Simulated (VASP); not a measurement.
All values below come from PBEsol GGA, VASP's PBE PAW potentials (set 64) (plane waves; VASP).

VASP ran on this input.

**POSCAR**
```
HgO
3.5974710
  0.9999999665   0.0000000000   0.0000000000
 -0.4999999832   0.8660253270   0.0000000000
  0.0000000000   0.0000000000   2.4272310687
Hg O
3 3
Cart
  0.1232010864   0.2133905294   1.2136155343
  0.2535978105   0.8660253270   2.0226917481
 -0.3767988969   0.6526347976   0.4045393205
  0.2670195954   0.4624914803   0.0000000000
 -0.0340392074   0.8660253270   0.8090762138
  0.7670195786   0.4035338467   1.6181548548
```

**KPOINTS**
```
k-points along high-symmetry lines
10
Line-mode
Reciprocal
  0.000000   0.000000   0.000000 ! GAMMA
  0.500000   0.000000   0.000000 ! M

  0.500000   0.000000   0.000000 ! M
  0.333333   0.333333   0.000000 ! K

  0.333333   0.333333   0.000000 ! K
  0.000000   0.000000   0.000000 ! GAMMA

  0.000000   0.000000   0.000000 ! GAMMA
  0.000000   0.000000   0.500000 ! A

  0.000000   0.000000   0.500000 ! A
  0.500000   0.000000   0.500000 ! L

  0.500000   0.000000   0.500000 ! L
  0.333333   0.333333   0.500000 ! H

  0.333333   0.333333   0.500000 ! H
  0.000000   0.000000   0.500000 ! A

  0.500000   0.000000   0.500000 ! L
  0.500000   0.000000   0.000000 ! M

  0.333333   0.333333   0.500000 ! H
  0.333333   0.333333   0.000000 ! K
```

INCAR:
```
ALGO = Normal
EDIFF = 1E-7
ENCUT = 520
GGA = PS
ICHARG = 11
ISMEAR = 0
LASPH = T
LCHARG = F
LMAXMIX = 6
LORBIT = 11
LREAL = F
LWAVE = F
NELM = 100
PREC = Accurate
SIGMA = 0.05
SYSTEM = HgO
```

POTCAR, in this order: Hg O (PBE.64 set). Program: vasp_std. Read from the step before: CHGCAR.

Output

OSZICAR:
```
       N       E                     dE             d eps       ncg     rms          rms(c)
DAV:   1     0.463837582134E+03    0.46384E+03   -0.29093E+04  5760   0.166E+03
DAV:   2     0.833029272952E+01   -0.45551E+03   -0.44376E+03  6480   0.427E+02
DAV:   3    -0.188160406688E+02   -0.27146E+02   -0.26732E+02  7024   0.105E+02
DAV:   4    -0.190868053760E+02   -0.27076E+00   -0.27062E+00  5880   0.109E+01
DAV:   5    -0.190895533909E+02   -0.27480E-02   -0.27476E-02  7000   0.904E-01
DAV:   6    -0.190896102219E+02   -0.56831E-04   -0.56831E-04  5984   0.105E-01
DAV:   7    -0.190896122499E+02   -0.20280E-05   -0.20280E-05  6856   0.155E-02
DAV:   8    -0.190896123285E+02   -0.78531E-07   -0.78484E-07  4584   0.255E-03
   1 F= -.19089612E+02 E0= -.19089612E+02  d E =-.132926E-10
```

OUTCAR:
```
 val. band max:        0.9450572807   @ k =   0.1667   0.0000   0.5000

 cond. band min:       2.1467181439   @ k =   0.0370   0.0370   0.0000



 k-point     1 :       0.0000    0.0000    0.0000
  band No.  band energies     occupation
      1     -16.7101      2.00000
      2     -16.0384      2.00000
      3     -16.0383      2.00000
      4      -6.0411      2.00000
      5      -6.0411      2.00000
      6      -5.5201      2.00000
      7      -5.4066      2.00000
      8      -5.4066      2.00000
      9      -4.8994      2.00000
     10      -4.6237      2.00000
     11      -4.4422      2.00000
     12      -4.4422      2.00000
     13      -4.2289      2.00000
     14      -4.2289      2.00000
     15      -4.0632      2.00000
     16      -4.0632      2.00000
     17      -4.0221      2.00000
     18      -3.8295      2.00000
     19      -2.5538      2.00000
     20      -2.5538      2.00000
     21      -1.2895      2.00000
     22      -1.1841      2.00000
     23      -0.7274      2.00000
     24      -0.7274      2.00000
     25       0.4802      2.00000
     26       0.8012      2.00000
     27       0.8013      2.00000
     28       2.1562      0.00000
     29       4.2567      0.00000
     30       4.2568      0.00000
     31       7.9804      0.00000
     32       7.9804      0.00000

 k-point     2 :       0.0556    0.0000    0.0000
  band No.  band energies     occupation
      1     -16.7004      2.00000
      2     -16.0371      2.00000
      3     -16.0347      2.00000
      4      -6.0493      2.00000
      5      -6.0385      2.00000
      6      -5.5073      2.00000
      7      -5.3949      2.00000
      8      -5.3733      2.00000
      9      -4.8960      2.00000
     10      -4.6219      2.00000
     11      -4.4461      2.00000
     12      -4.4280      2.00000
     13      -4.2366      2.00000
     14      -4.2311      2.00000
     15      -4.0760      2.00000
     16      -4.0678      2.00000
     17      -4.0152      2.00000
...
```

The density is held fixed in this step, so its total energy and stress have no physical meaning. Without a dispersion term in the relaxation, distances and binding between the weakly bound layers, chains or molecules are unreliable, and so is what depends on them. Unless said otherwise, spin-orbit coupling is left out, though it shifts the bands of the heavy elements here.

The structure comes from a computed database's HgO entry (P3_121); how it stands against other phases isn't given here. It was relaxed first.
